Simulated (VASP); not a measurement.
A run of VASP 6.6.1:

INCAR

```
PREC     = Accurate       # precision mode
ENCUT    = 520            # plane-wave cutoff, eV
EDIFF    = 1E-6           # SCF threshold, eV
ISMEAR   = 0              # smearing method
SIGMA    = 0.1            # smearing width, eV
LREAL    = F              # projectors in reciprocal space
LASPH    = T              # aspherical terms in the spheres
NELM     = 100            # most SCF steps
ALGO     = Fast           # electronic algorithm
ISIF     = 2              # what is computed and relaxed
LWAVE    = F              # write WAVECAR
LCHARG   = T              # write CHGCAR
GGA      = PE             # functional
LELF     = T              # ELF
LVHAR    = T            
NBANDS   = 60             # bands
```

Contents of KPOINTS:

```
regular mesh
0
Gamma
  4 4 2
```

File POSCAR:

```
Sc3Zn2Sn3
1.0
    2.3810820000      4.1037420000     -0.0136430000
   -2.4185780000      4.1253900000     -0.0214970000
    0.0171950000     -0.0444190000     10.5803690000
Sn Zn Sc
3 2 3
Direct
    0.9771320880      0.9429370966      0.9954807183
    0.6666717053      0.6653795665      0.3677454980
    0.7013744865      0.6837812139      0.6276845445
    0.9901587049      0.0354947209      0.2921594479
    0.0077827884      0.9766129176      0.7181773555
    0.3163700364      0.2521256092      0.4913319356
    0.3261516439      0.3065675645      0.1729432092
    0.3647018315      0.3135856514      0.8308456707
```

Potentials or basis: VASP PAW PBE potentials, release 64 (Sn_d, Zn, Sc_sv).

The run is started by

```sh
$ cat potpaw_PBE.64/Sn_d/POTCAR potpaw_PBE.64/Zn/POTCAR potpaw_PBE.64/Sc_sv/POTCAR > POTCAR
$ mpirun -np 1 vasp_std > vasp.out
```

Hardware: 1 thread of Intel(R) Xeon(R) 6975P-C (Granite Rapids), on a shared host.

Task: How long does it take, and how much memory?

Result: It took 3.8 min on 1 thread of Intel(R) Xeon(R) 6975P-C (Granite Rapids), with other jobs on the host, peak memory 0.44 GiB. Counts: scf iterations 25, k points 20.
